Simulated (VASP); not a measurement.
# 2 units of NaCl (001) on Al(100): relaxation and electronic structure, part 2 of 2

Wanted: how 2 units of NaCl (001) on Al(100) relaxes, and what it costs to take an electron out.

VASP 6.6.1; PBE; plane waves and PAW (Al, Na, Cl).

So far. Step 2 (Relaxing the slab): The run ended after 25 ionic steps, 1.289 eV below its first step, once the forces on the free atoms met EDIFFG = -0.03. Step 3 (Potential and states of the slab): The vacuum level lies 3.80 eV above the Fermi level at the upper face; the two faces differ by 0.49 eV, the step that the slab's dipole of -0.043 e·Å makes.

**4. The slab in a field, field -0.1 (continued)**

The planar average of the electrostatic potential oscillates, so the rows of the table below give means over windows of 1 Å about each position, cut where the curve ends. Its maxima inside the range that stand out by 2 % of the span (Å: eV): 5.8: 4.13, 9.7: -1.79, 11.7: -1.95, 13.7: -1.83, 16.6: 3.38, 19.7: 2.86, 28.5: 4.64. Its minima: 8.6: -15.6, 10.7: -15.8, 12.7: -15.7, 14.8: -15.5, 18.3: -10.8, 21.1: -10.7.

Zero at the Fermi level. Table of planar average of the electrostatic potential by height; means over each step:

| height (Å) | planar average of the electrostatic potential (eV) |
| --- | --- |
| 0 | 3.62 |
| 1 | 3.69 |
| 2 | 3.79 |
| 3 | 3.89 |
| 4 | 3.99 |
| 5 | 4.09 |
| 6 | 4.10 |
| 7 | 3.18 |
| 8 | -5.46 |
| 9 | -9.76 |
| 10 | -5.70 |
| 11 | -10.7 |
| 12 | -5.36 |
| 13 | -11.0 |
| 14 | -4.62 |
| 15 | -11.3 |
| 16 | 1.31 |
| 17 | 2.60 |
| 18 | -7.46 |
| 19 | -1.02 |
| 20 | 1.49 |
| 21 | -8.20 |
| 22 | 1.03 |
| 23 | 3.96 |
| 24 | 4.19 |
| 25 | 4.29 |
| 26 | 4.39 |
| 27 | 4.49 |
| 28 | 4.59 |
| 29 | 4.28 |

Force by atom:

| atom | x (eV/Å) | y (eV/Å) | z (eV/Å) | size |
| --- | --- | --- | --- | --- |
| Al1 | 0.0000 | 0.0000 | -0.0250 | 0.0250 |
| Al2 | 0.0000 | 0.0000 | -0.0250 | 0.0250 |
| Al3 | 0.0000 | 0.0000 | -0.0038 | 0.0038 |
| Al4 | 0.0000 | 0.0000 | -0.0144 | 0.0144 |
| Al5 | 0.0000 | 0.0000 | -0.0130 | 0.0130 |
| Al6 | 0.0000 | 0.0000 | -0.0130 | 0.0130 |
| Al7 | 0.0000 | 0.0000 | 0.0389 | 0.0389 |
| Al8 | 0.0000 | 0.0000 | 0.0126 | 0.0126 |
| Na9 | 0.0000 | 0.0000 | 0.0391 | 0.0391 |
| Na10 | 0.0000 | 0.0000 | 0.0523 | 0.0523 |
| Cl11 | 0.0000 | 0.0000 | -0.0305 | 0.0305 |
| Cl12 | 0.0000 | 0.0000 | -0.0183 | 0.0183 |

Energy at zero smearing: -41.48545 eV.

**5. The slab in a field, field 0.1**

File INCAR:

```
SYSTEM = NaAl4Cl
PREC = Normal
ENCUT = 300
EDIFF = 1E-06
NELM = 120
ISMEAR = -1
SIGMA = 0.1
LREAL = .FALSE.
ALGO = Fast
GGA = PE
NBANDS = 32
LORBIT = 11
LWAVE = .FALSE.
LCHARG = .FALSE.
KPAR = 4
LASPH = .TRUE.
IDIPOL = 3
LDIPOL = .TRUE.
DIPOL = 0.5 0.5 0.49
EFIELD = 0.1
LVHAR = .TRUE.
```

File POSCAR:

```
NaAl4Cl
1.0
    3.9880822500      0.0000000000      0.0000000000
    0.0000000000      3.9880822500      0.0000000000
    0.0000000000      0.0000000000     29.3118384518
Al Na Cl
8 2 2
Direct
    0.0000000000      0.5000000000      0.2942557435
    0.5000000000      0.0000000000      0.2942557435
    0.0000000000      0.0000000000      0.3648616203
    0.5000000000      0.5000000000      0.3645198763
    0.0000000000      0.5000000000      0.4341551201
    0.5000000000      0.0000000000      0.4341551201
    0.0000000000      0.0000000000      0.5063989488
    0.5000000000      0.5000000000      0.5027019025
    0.5000000000      0.5000000000      0.6241159358
    0.0000000000      0.0000000000      0.7151508557
    0.0000000000      0.0000000000      0.6208381040
    0.5000000000      0.5000000000      0.7196475496
```

File KPOINTS:

```
Automatic mesh
0
Gamma
8 8 1
0 0 0
```

The projector-augmented-wave data sets are Al, Na and Cl (PBE family, release 64).

The run is started by

```sh
$ mpirun -np 4 vasp_std
```

Run time: 19 s. Hardware: 4 MPI ranks of AMD EPYC 9R45, shared host; peak memory 0.87 GiB.

Numbers from this step:

```
electronic cycles       : 25
free energy (TOTEN)     : -41.53 eV
energy at zero smearing : -41.48 eV
Fermi energy            : 0.6783 eV
dipole moment           : 0, 0, 0.07214 e·Å
```

The planar average of the electrostatic potential oscillates, so the rows of the table below give means over windows of 1 Å about each position, cut where the curve ends. Its maxima inside the range that stand out by 2 % of the span (Å: eV): 9.7: -1.79, 11.7: -1.95, 13.7: -1.83, 16.6: 3.32, 19.7: 2.58, 23.4: 3.44. Its minima: 8.6: -15.6, 10.7: -15.8, 12.7: -15.7, 14.8: -15.5, 18.3: -11.0, 21.1: -11.0, 28.5: 2.96.

Zero at the Fermi level. Planar average of the electrostatic potential against height; means over each step:

height (Å), planar average of the electrostatic potential (eV) and a bar from the least value:
```
        0        5.0 ##############################
        1        4.9 ##############################
        2        4.8 ##############################
        3        4.7 ##############################
        4        4.6 #############################
        5        4.5 #############################
        6        4.3 #############################
        7        3.2 ###########################
        8       -5.5 ###########
        9       -9.8 ###
       10       -5.7 ##########
       11      -10.7 #
       12       -5.4 ###########
       13      -11.0 
       14       -4.6 ############
       15      -11.3 
       16        1.3 #######################
       17        2.5 #########################
       18       -7.6 #######
       19       -1.2 ###################
       20        1.2 #######################
       21       -8.6 #####
       22        0.6 ######################
       23        3.4 ###########################
       24        3.4 ###########################
       25        3.3 ###########################
       26        3.2 ###########################
       27        3.1 ###########################
       28        3.0 ##########################
       29        3.7 ############################
```

Force by atom:

| atom | x (eV/Å) | y (eV/Å) | z (eV/Å) | size |
| --- | --- | --- | --- | --- |
| Al1 | 0.0000 | 0.0000 | -0.0278 | 0.0278 |
| Al2 | 0.0000 | 0.0000 | -0.0278 | 0.0278 |
| Al3 | 0.0000 | 0.0000 | -0.0016 | 0.0016 |
| Al4 | 0.0000 | 0.0000 | -0.0108 | 0.0108 |
| Al5 | 0.0000 | 0.0000 | -0.0113 | 0.0113 |
| Al6 | 0.0000 | 0.0000 | -0.0113 | 0.0113 |
| Al7 | 0.0000 | 0.0000 | 0.0098 | 0.0098 |
| Al8 | 0.0000 | 0.0000 | 0.0191 | 0.0191 |
| Na9 | 0.0000 | 0.0000 | -0.0365 | 0.0365 |
| Na10 | 0.0000 | 0.0000 | -0.0323 | 0.0323 |
| Cl11 | 0.0000 | 0.0000 | 0.0638 | 0.0638 |
| Cl12 | 0.0000 | 0.0000 | 0.0668 | 0.0668 |

Energy at zero smearing: -41.47686 eV.

**6. Putting the energies together**

This step: slab, PBE; plane waves and PAW (VASP 6.6.1).

No new run; the numbers come from the runs before.

This step gave:

* polarisability per area of the slab or monolayer: 1.043 Å

VASP counts both for electrons: a positive EFIELD is a field along -c, and a positive dipole, in electrons times A, points along -c. Field, by row:

| EFIELD (eV/Å) | dipole along z (e Å) | energy change (eV) |
| --- | --- | --- |
| -0.1 | -0.1584 | -0.01006 |
| 0 | -0.04305 | 0 |
| 0.1 | 0.07214 | -0.001465 |

The polarisability is the slope of the dipole against the field, as a volume for each unit of area.

**7. Results**

* work function of the slab: 3.80 eV
* polarisability per area of the slab or monolayer: 1.04 Å

**Reading.** The work function is 3.80 eV at the upper face and 4.28 eV at the lower. The atom that ends on top (Cl) moved outwards by 0.78 Å, counted from the mean of all atoms. The cell in the plane was kept as given and was not relaxed here.

[Lines on the potential files, build, host, timing and source positions are cut from VASP's logs without a mark.]

[Logs are printed without paths, hosts, clocks, repeated set-up lines and the standing remarks that a program may print on its own settings, such as how far it seeks lower states.]

[Hosts, paths, dates, database ids (printed as entryN), source tags and the programs' standing remarks are cut or masked in the printed files.]

[In band tables of VASP the shares of atoms and orbitals are scaled to a sum of 1 inside the atoms' spheres.]

[Runs that stopped without an error message from VASP are left out.]
